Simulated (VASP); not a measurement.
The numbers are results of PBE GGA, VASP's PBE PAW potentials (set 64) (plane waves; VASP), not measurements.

A VASP calculation is set up with these files.

File POSCAR:
```
Bi2Te3
1
    2.2581060000     1.3037180000    10.9911370000
   -2.2581060000     1.3037180000    10.9911370000
    0.0000000000    -2.6074370000    10.9911370000
Bi Te
2 3
Direct
  0.6031700000   0.6031700000   0.6031700000
  0.3968300000   0.3968300000   0.3968300000
  0.7831930000   0.7831930000   0.7831930000
  0.2168070000   0.2168070000   0.2168070000
  0.0000000000   0.0000000000   0.0000000000
```

**INCAR**
```
SYSTEM = Bi2Te3
PREC = Accurate; ENCUT = 300; LREAL = F
LASPH = T
EDIFF = 1E-6; NELM = 100; ALGO = Normal
LMAXMIX = 4
ISMEAR = -1; SIGMA = 0.02
GGA = PE
ISIF = 2
LWAVE = F; LCHARG = F
```

### KPOINTS
```
Regular mesh
0
gamma
4 4 4
0 0 0
```

POTCAR, in this order: Bi_d Te (PBE.64 set). Program: vasp_std.

What VASP printed:

OSZICAR:
```
       N       E                     dE             d eps       ncg     rms          rms(c)
DAV:   1     0.347626834800E+03    0.34763E+03   -0.16574E+04   760   0.107E+03
DAV:   2     0.118614416401E+02   -0.33577E+03   -0.32921E+03   868   0.329E+02
DAV:   3    -0.176251834517E+02   -0.29487E+02   -0.28916E+02   880   0.116E+02
DAV:   4    -0.186863783158E+02   -0.10612E+01   -0.10565E+01   904   0.247E+01
DAV:   5    -0.187246085432E+02   -0.38230E-01   -0.38200E-01  1028   0.377E+00    0.586E+00
DAV:   6    -0.183230312133E+02    0.40158E+00   -0.10372E+00   800   0.589E+00    0.469E+00
DAV:   7    -0.183310531996E+02   -0.80220E-02   -0.28776E-01   876   0.219E+00    0.181E+00
DAV:   8    -0.183367242161E+02   -0.56710E-02   -0.33530E-02   908   0.102E+00    0.691E-01
DAV:   9    -0.183370211351E+02   -0.29692E-03   -0.39718E-03   996   0.426E-01    0.258E-01
DAV:  10    -0.183373642433E+02   -0.34311E-03   -0.15275E-03   848   0.177E-01    0.588E-02
DAV:  11    -0.183374235134E+02   -0.59270E-04   -0.11197E-04   840   0.614E-02    0.349E-02
DAV:  12    -0.183374411216E+02   -0.17608E-04   -0.48411E-05   764   0.347E-02    0.122E-02
DAV:  13    -0.183374423551E+02   -0.12335E-05   -0.91291E-06   788   0.213E-02    0.552E-03
DAV:  14    -0.183374424837E+02   -0.12850E-06   -0.10098E-06   508   0.684E-03
   1 F= -.18337442E+02 E0= -.18337442E+02  d E =-.720920E-08
```

File OUTCAR:
```
------------------------ aborting loop because EDIFF is reached ----------------------------------------
  FORCE on cell =-STRESS in cart. coord.  units (eV):
  Direction    XX          YY          ZZ          XY          YZ          ZX
  --------------------------------------------------------------------------------------
  Total       -2.6125460     -2.6125469     -2.7883457      0.0000000      0.0000001      0.0000000
  in kB      -21.5601888    -21.5601963    -23.0109860      0.0000000      0.0000007      0.0000000
  external PRESSURE =     -22.0437903 kB  Pullay stress =       0.0000000 kB
  volume of cell :      194.14
      direct lattice vectors                 reciprocal lattice vectors
     2.258106000  1.303718000 10.991137000     0.221424504  0.127839475  0.030327470
    -2.258106000  1.303718000 10.991137000    -0.221424504  0.127839475  0.030327470
     0.000000000 -2.607437000 10.991137000     0.000000000 -0.255678949  0.030327458
 POSITION                                       TOTAL-FORCE (eV/Angst)
 -----------------------------------------------------------------------------------
      0.00000     -0.00000     19.88857         0.000000      0.000000     -0.076665
      0.00000     -0.00000     13.08484         0.000000     -0.000000      0.076665
      0.00000     -0.00000     25.82454         0.000000      0.000000     -0.322336
      0.00000     -0.00000      7.14887         0.000000     -0.000000      0.322336
      0.00000      0.00000      0.00000        -0.000000      0.000000      0.000000
 -----------------------------------------------------------------------------------
    total drift:                               -0.000000     -0.000000     -0.000000
  FREE ENERGIE OF THE ION-ELECTRON SYSTEM (eV)
  ---------------------------------------------------
  free  energy   TOTEN  =       -18.3374424837 eV

  energy  without entropy=      -18.3374424764  energy(sigma->0) =      -18.33744248
```
(Selected blocks of OUTCAR.)

### OUTCAR
```
 val. band max:        4.3181094286   @ k =   0.0000   0.0000   0.0000

 cond. band min:       4.9114858235   @ k =   0.0000   0.0000   0.0000


 Fermi energy:         4.6149246337

 k-point     1 :       0.0000    0.0000    0.0000
  band No.  band energies     occupation
      1     -18.4833      2.00000
      2     -18.4829      2.00000
      3     -18.4829      2.00000
      4     -18.4823      2.00000
      5     -18.4823      2.00000
      6     -18.4822      2.00000
      7     -18.4778      2.00000
      8     -18.4778      2.00000
      9     -18.4768      2.00000
     10     -18.4768      2.00000
     11      -8.0511      2.00000
     12      -7.5726      2.00000
     13      -6.1135      2.00000
     14      -4.3512      2.00000
     15      -3.6844      2.00000
     16       2.7299      2.00000
     17       2.7451      2.00000
     18       3.1051      2.00000
     19       3.1051      2.00000
     20       3.2349      2.00000
     21       3.2349      2.00000
     22       3.8859      2.00000
     23       3.8859      2.00000
     24       4.3181      2.00000
     25       4.9115      0.00000
     26       5.5400      0.00000
     27       5.5400      0.00000
     28       6.4099      0.00000

 k-point     2 :       0.2500    0.0000    0.0000
  band No.  band energies     occupation
      1     -18.4858      2.00000
      2     -18.4850      2.00000
      3     -18.4811      2.00000
      4     -18.4798      2.00000
      5     -18.4794      2.00000
      6     -18.4790      2.00000
      7     -18.4787      2.00000
      8     -18.4779      2.00000
      9     -18.4770      2.00000
     10     -18.4763      2.00000
     11      -7.5806      2.00000
     12      -7.1657      2.00000
     13      -5.8745      2.00000
     14      -4.7204      2.00000
     15      -4.2477      2.00000
     16       1.1368      2.00000
     17       1.6786      2.00000
     18       1.9615      2.00000
     19       2.2580      2.00000
     20       2.7165      2.00000
...
```

At this cut-off the stress carries a Pulay error, which pulls relaxed volumes low. Unless said otherwise, spin-orbit coupling is left out, though it shifts the bands of the heavy elements here.

The structure comes from a computed database's Bi2Te3 entry; how it stands against other phases isn't given here. The cell was scaled from that entry and not relaxed at this level: the negative pressure shows that it is stretched and would shrink, so the forces and the gap aren't those of the equilibrium crystal.
